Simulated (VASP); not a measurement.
Method: PBE GGA, VASP's PBE PAW potentials (set 64) (plane waves; VASP).

The input files of a VASP run:

File POSCAR:
```
SiC
1.0
  0.0000000000   2.1896998039   2.2334938000
  2.1896998039   0.0000000000   2.2334938000
  2.1896998039   2.1896998039   0.0000000000
Si C
1 1
Cartesian
  0.0000000000   0.0000000000   0.0000000000
  1.0948499019   1.0948499019   1.1167469000
```

### KPOINTS
```
Automatic mesh
0
Gamma
10 10 10
0 0 0
```

### INCAR
```
LWAVE = .FALSE.
SIGMA = 0.05
PREC = Accurate
NELM = 100
ISMEAR = 0
SYSTEM = SiC
ENCUT = 600   ! plane-wave cut-off (eV)
ISIF = 2
LASPH = .TRUE.   ! aspherical one-centre terms
LREAL = .FALSE.
GGA = PE   ! PBE
EDIFF = 1E-7
ALGO = Normal   ! blocked Davidson
LCHARG = .FALSE.
```

POTCAR, in this order: Si C (PBE.64 set). Program: vasp_std.

Question: Estimate the energy per atom (σ→0), pressure.

Answer: 
```
Quantity                        Value
---------------------  --------------
energy per atom (σ→0)  -7.526 eV/atom
pressure                    -4.20 GPa
```

OSZICAR:
```
...
DAV:   8    -0.150518609957E+02    0.75266E-02   -0.18289E-02  1712   0.125E+00    0.167E-01
DAV:   9    -0.150521499188E+02   -0.28892E-03   -0.87779E-04  2672   0.250E-01    0.103E-01
DAV:  10    -0.150522652080E+02   -0.11529E-03   -0.22769E-04  2312   0.117E-01    0.224E-02
DAV:  11    -0.150522660667E+02   -0.85869E-06   -0.49743E-05  2136   0.428E-02    0.591E-03
DAV:  12    -0.150522661793E+02   -0.11257E-06   -0.19686E-06  2040   0.107E-02    0.141E-03
DAV:  13    -0.150522662815E+02   -0.10223E-06   -0.16912E-07  1784   0.357E-03    0.116E-03
DAV:  14    -0.150522662770E+02    0.45231E-08   -0.43282E-09  1176   0.585E-04
   1 F= -.15052266E+02 E0= -.15052266E+02  d E =-.169792E-10
```

The compound is SiC in the zinc blende structure. This cell was strained or had an atom moved on purpose.
